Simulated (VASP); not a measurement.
Computed with LDA (Ceperley-Alder, Perdew-Zunger), VASP's LDA PAW potentials (set 64) (plane waves; VASP).

A VASP calculation is set up with these files.

File POSCAR:
```
ZrN
3.2021240
  0.0000000000   0.7071067362   0.7071067362
  0.7071067362   0.0000000000   0.7071067362
  0.7071067362   0.7071067362   0.0000000000
Zr N
1 1
Cartesian
  0.7071067362   0.7071067362   0.7071067362
  0.0000000000   0.0000000000   0.0000000000
```

### INCAR
```
ALGO  =  Normal
EDIFF  =  1E-7
ENCUT  =  520
ISIF  =  2
ISMEAR  =  -5
LASPH  =  .TRUE.
LCHARG  =  .TRUE.
LMAXMIX  =  4
LORBIT  =  11
LREAL  =  .FALSE.
LWAVE  =  .FALSE.
NEDOS  =  601
NELM  =  100
PREC  =  Accurate
SYSTEM  =  ZrN
```

**KPOINTS**
```
kpoints
0
gamma
16 16 16
0 0 0
```

POTCAR, in this order: Zr_sv N (LDA.64 set). Program: vasp_std.

Output of the run:

**OUTCAR**
```
 ion  position               nearest neighbor table
   1  0.500  0.500  0.500-   2 2.26   2 2.26   2 2.26   2 2.26   2 2.26   2 2.26
   2  0.000  0.000  0.000-   1 2.26   1 2.26   1 2.26   1 2.26   1 2.26   1 2.26
  LATTYP: Found a face centered cubic cell.
 ALAT       =     4.5284869008
 Subroutine PRICEL returns:
 Original cell was already a primitive cell.
 Subroutine GETGRP returns: Found 48 space group operations
The static configuration has the point symmetry O_h .
The dynamic configuration has the point symmetry O_h .
 Subroutine INISYM returns: Found 48 space group operations
 Subroutine IBZKPT returns following result:
 Found    145 irreducible k-points:

 Following reciprocal coordinates:
            Coordinates               Weight
  0.000000  0.000000  0.000000      1.000000
  0.062500  0.000000  0.000000      8.000000
  0.125000  0.000000  0.000000      8.000000
  0.187500  0.000000  0.000000      8.000000
  0.250000  0.000000  0.000000      8.000000
  0.312500  0.000000  0.000000      8.000000
  0.375000  0.000000  0.000000      8.000000
  0.437500  0.000000  0.000000      8.000000
  0.500000  0.000000  0.000000      4.000000
  0.062500  0.062500  0.000000      6.000000
  0.125000  0.062500  0.000000     24.000000
  0.187500  0.062500  0.000000     24.000000
  0.250000  0.062500  0.000000     24.000000
  0.312500  0.062500  0.000000     24.000000
  0.375000  0.062500  0.000000     24.000000
  0.437500  0.062500  0.000000     24.000000
  0.500000  0.062500  0.000000     24.000000
 -0.437500  0.062500  0.000000     24.000000
 -0.375000  0.062500  0.000000     24.000000
 -0.312500  0.062500  0.000000     24.000000
 -0.250000  0.062500  0.000000     24.000000
 -0.187500  0.062500  0.000000     24.000000
 -0.125000  0.062500  0.000000     24.000000
 -0.062500  0.062500  0.000000     12.000000
...
```

File OSZICAR:
```
       N       E                     dE             d eps       ncg     rms          rms(c)
DAV:   1     0.116736375425E+03    0.11674E+03   -0.93000E+03  3496   0.140E+03
DAV:   2    -0.183882915047E+02   -0.13512E+03   -0.12896E+03  4112   0.362E+02
DAV:   3    -0.256201198116E+02   -0.72318E+01   -0.71608E+01  5932   0.767E+01
DAV:   4    -0.258452756752E+02   -0.22516E+00   -0.22501E+00  4292   0.892E+00
DAV:   5    -0.258483258916E+02   -0.30502E-02   -0.30496E-02  4968   0.969E-01    0.242E+01
DAV:   6    -0.225664619915E+02    0.32819E+01   -0.17479E+01  4044   0.338E+01    0.106E+01
DAV:   7    -0.224506780897E+02    0.11578E+00   -0.10767E+00  4600   0.850E+00    0.710E+00
DAV:   8    -0.224224864302E+02    0.28192E-01   -0.17596E-01  3960   0.384E+00    0.884E-01
DAV:   9    -0.224192749381E+02    0.32115E-02   -0.37091E-02  4516   0.132E+00    0.395E-01
DAV:  10    -0.224189956137E+02    0.27932E-03   -0.46072E-03  4004   0.734E-01    0.225E-01
DAV:  11    -0.224189648828E+02    0.30731E-04   -0.38319E-04  4128   0.238E-01    0.419E-02
DAV:  12    -0.224189556201E+02    0.92626E-05   -0.13686E-05  4424   0.404E-02    0.751E-03
DAV:  13    -0.224189539625E+02    0.16576E-05   -0.19286E-06  4088   0.148E-02    0.731E-04
DAV:  14    -0.224189542454E+02   -0.28295E-06   -0.67203E-08  2532   0.256E-03    0.365E-04
DAV:  15    -0.224189540954E+02    0.14998E-06   -0.18094E-08  2068   0.116E-03    0.150E-04
DAV:  16    -0.224189540942E+02    0.12576E-08   -0.59523E-09  1892   0.569E-04
   1 F= -.22418954E+02 E0= -.22418954E+02  d E =0.000000E+00
```

OUTCAR:
```
------------------------ aborting loop because EDIFF is reached ----------------------------------------
  FORCE on cell =-STRESS in cart. coord.  units (eV):
  Direction    XX          YY          ZZ          XY          YZ          ZX
  --------------------------------------------------------------------------------------
  Total        0.0053510      0.0053510      0.0053510      0.0000000      0.0000000      0.0000000
  in kB        0.3692689      0.3692689      0.3692689      0.0000000      0.0000000      0.0000000
  external PRESSURE =       0.3692689 kB  Pullay stress =       0.0000000 kB
  volume of cell :       23.22
      direct lattice vectors                 reciprocal lattice vectors
     0.000000000  2.264243450  2.264243450    -0.220824311  0.220824311  0.220824311
     2.264243450  0.000000000  2.264243450     0.220824311 -0.220824311  0.220824311
     2.264243450  2.264243450  0.000000000     0.220824311  0.220824311 -0.220824311
  FREE ENERGIE OF THE ION-ELECTRON SYSTEM (eV)
  ---------------------------------------------------
  free  energy   TOTEN  =       -22.4189540942 eV

  energy  without entropy=      -22.4189540942  energy(sigma->0) =      -22.41895409

 total charge

# of ion       s       p       d       tot
------------------------------------------
    1        2.171   6.043   1.739   9.952
    2        1.231   2.471   0.000   3.702
--------------------------------------------------
tot          3.402   8.514   1.739  13.655
```
(Selected blocks of OUTCAR.)

**OUTCAR**
```
 val. band max:       12.1988938336   @ k =  -0.1250   0.0625   0.0000

 cond. band min:      12.1998348487   @ k =  -0.1250   0.0625   0.0000


 Fermi energy:        12.2449207023

 k-point     1 :       0.0000    0.0000    0.0000
  band No.  band energies     occupation
      1     -36.9525      2.00000
      2     -14.6766      2.00000
      3     -14.6766      2.00000
      4     -14.6766      2.00000
      5      -3.9621      2.00000
      6       9.5432      2.00000
      7       9.5432      2.00000
      8       9.5432      2.00000
      9      11.7726      2.00000
     10      11.7726      2.00000
     11      11.7726      2.00000
     12      13.8617      0.00000

 k-point     2 :       0.0625    0.0000    0.0000
  band No.  band energies     occupation
      1     -36.9461      2.00000
      2     -14.7351      2.00000
      3     -14.6807      2.00000
      4     -14.6807      2.00000
      5      -3.8724      2.00000
      6       9.1890      2.00000
      7       9.2912      2.00000
      8       9.2912      2.00000
      9      11.9016      2.00000
     10      11.9016      2.11880
     11      11.9080      2.24542
     12      14.1761      0.00000

 k-point     3 :       0.1250    0.0000    0.0000
  band No.  band energies     occupation
      1     -36.9277      2.00000
      2     -14.8976      2.00000
      3     -14.6925      2.00000
      4     -14.6925      2.00000
      5      -3.6183      2.00000
      6       8.3853      2.00000
      7       8.7247      2.00000
      8       8.7247      2.00000
      9      12.1668      1.91649
     10      12.2325      0.74974
     11      12.2325      0.23482
     12      14.9751      0.00000

 k-point     4 :       0.1875    0.0000    0.0000
  band No.  band energies     occupation
      1     -36.9001      2.00000
      2     -15.1312      2.00000
      3     -14.7100      2.00000
      4     -14.7100      2.00000
      5      -3.2390      2.00000
      6       7.4396      2.00000
...
```

For a metal the tetrahedron method with Blöchl corrections gives inexact stress and forces.

The structure comes from a computed database's ZrN entry (Fm-3m); how it stands against other phases isn't given here. It was relaxed first. The electron count is odd and the run is not spin-polarised, which forces a metal.
